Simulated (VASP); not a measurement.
All values below come from LDA (Ceperley-Alder, Perdew-Zunger), VASP's LDA PAW potentials (set 64) (plane waves; VASP 6.6.1). Each cell was relaxed at this level.

**Question.** Which of these has an unstable (imaginary) mode at Γ?
A) BaTiO3, Pm-3m (221)
B) InGaN2, P3m1 (156)
C) AlAs, F-43m (216)
D) Na2Te, Fm-3m (225)

**Answer.** A, BaTiO3, Pm-3m (221). Its optical Γ-point modes are 155i (×3), 186 (×3), 291 (×3), 477 (×3) cm⁻¹.
